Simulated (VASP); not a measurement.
All values below come from LDA (Ceperley-Alder, Perdew-Zunger), VASP's LDA PAW potentials (set 64) (plane waves; VASP).

A VASP calculation is set up with these files.

**KPOINTS_OPT**
```
k-points along high-symmetry lines
15
Line-mode
Reciprocal
  0.000000   0.000000   0.000000 ! GAMMA
  0.500000   0.500000   0.000000 ! S

  0.000000   0.000000   0.000000 ! GAMMA
  0.000000   0.000000   0.500000 ! Z

  0.000000   0.000000   0.000000 ! GAMMA
  0.500000   0.000000   0.000000 ! X

  0.000000   0.000000   0.000000 ! GAMMA
  0.000000   0.500000   0.000000 ! Y

  0.000000   0.000000   0.000000 ! GAMMA
  0.500000   0.000000   0.500000 ! U

  0.000000   0.000000   0.000000 ! GAMMA
  0.000000   0.500000   0.500000 ! T

  0.500000   0.500000   0.000000 ! S
  0.500000   0.500000   0.500000 ! R

  0.000000   0.000000   0.500000 ! Z
  0.500000   0.500000   0.500000 ! R
```

### POSCAR
```
ZnSe
1.0
  3.9825289358   0.0000000000   0.0000000000
  0.0000000000   3.9825289358   0.0000000000
  0.0000000000   0.0000000000   5.5078845713
Zn Se
2 2
Direct
  0.0000000000   1.0000000000   0.0000000000
  0.5000000000   0.5000000000   0.5000000000
  0.5000000000   0.0000000000   0.2500000000
  1.0000000000   0.5000000000   0.7500000000
```

**INCAR**
```
SYSTEM = ZnSe
PREC = Accurate; ENCUT = 400; LREAL = .False.
LASPH = .True.
EDIFF = 1E-6; NELM = 100; ALGO = Normal
LMAXMIX = 4
ISMEAR = 0; SIGMA = 0.05
ISIF = 2
LWAVE = .True.; LCHARG = .False.; LORBIT = 11
```

**KPOINTS**
```
Automatic mesh
0
Gamma
6 6 4
0 0 0
```

POTCAR, in this order: Zn Se (LDA.64 set). Program: vasp_std.

What VASP printed:

### OSZICAR
```
       N       E                     dE             d eps       ncg     rms          rms(c)
DAV:   1     0.201708234312E+03    0.20171E+03   -0.15066E+04  1320   0.159E+03
DAV:   2     0.175267027571E+01   -0.19996E+03   -0.19641E+03  1386   0.327E+02
DAV:   3    -0.150750563792E+02   -0.16828E+02   -0.16735E+02  1578   0.101E+02
DAV:   4    -0.153544556299E+02   -0.27940E+00   -0.27920E+00  1464   0.134E+01
DAV:   5    -0.153569581717E+02   -0.25025E-02   -0.25022E-02  1578   0.119E+00    0.764E+00
DAV:   6    -0.147680204371E+02    0.58894E+00   -0.15635E+00  1750   0.366E+01    0.569E+00
DAV:   7    -0.147453693272E+02    0.22651E-01   -0.10046E+00  1368   0.642E+00    0.208E+00
DAV:   8    -0.147362919345E+02    0.90774E-02   -0.28109E-02  1748   0.230E+00    0.650E-01
DAV:   9    -0.147348045356E+02    0.14874E-02   -0.74354E-03  1756   0.148E+00    0.109E-01
DAV:  10    -0.147348062339E+02   -0.16984E-05   -0.36070E-04  1636   0.300E-01    0.653E-02
DAV:  11    -0.147348219137E+02   -0.15680E-04   -0.86522E-05  1912   0.108E-01    0.901E-03
DAV:  12    -0.147348203241E+02    0.15895E-05   -0.21160E-05  1776   0.947E-02    0.338E-03
DAV:  13    -0.147348204712E+02   -0.14710E-06   -0.16477E-06   874   0.212E-02
   1 F= -.14734820E+02 E0= -.14734820E+02  d E =-.737742E-11
       N       E                     dE             ncg
       N       E                     dE             ncg
       N       E                     dE             ncg
       N       E                     dE             ncg
```

OUTCAR:
```
------------------------ aborting loop because EDIFF is reached ----------------------------------------
  FORCE on cell =-STRESS in cart. coord.  units (eV):
  Direction    XX          YY          ZZ          XY          YZ          ZX
  --------------------------------------------------------------------------------------
  Total       -0.5649938     -0.5649938     -0.1419772      0.0000000      0.0000000      0.0000000
  in kB      -10.3621899    -10.3621899     -2.6039126      0.0000000      0.0000000      0.0000000
  external PRESSURE =      -7.7760975 kB  Pullay stress =       0.0000000 kB
  volume of cell :       87.36
      direct lattice vectors                 reciprocal lattice vectors
     3.982528936  0.000000000  0.000000000     0.251096732  0.000000000  0.000000000
     0.000000000  3.982528936  0.000000000     0.000000000  0.251096732  0.000000000
     0.000000000  0.000000000  5.507884571     0.000000000  0.000000000  0.181557908
  FREE ENERGIE OF THE ION-ELECTRON SYSTEM (eV)
  ---------------------------------------------------
  free  energy   TOTEN  =       -14.7348204712 eV

  energy  without entropy=      -14.7348204712  energy(sigma->0) =      -14.73482047

 total charge

# of ion       s       p       d       tot
------------------------------------------
    1        0.555   0.487   9.787  10.829
    2        0.555   0.487   9.787  10.829
    3        1.440   2.435   0.034   3.910
    4        1.440   2.435   0.034   3.910
--------------------------------------------------
tot          3.991   5.845  19.642  29.478
```
(Selected blocks of OUTCAR.)

The compound is ZnSe in the zinc blende structure. This cell is a film held at an in-plane strain of +1 % and +1 %.
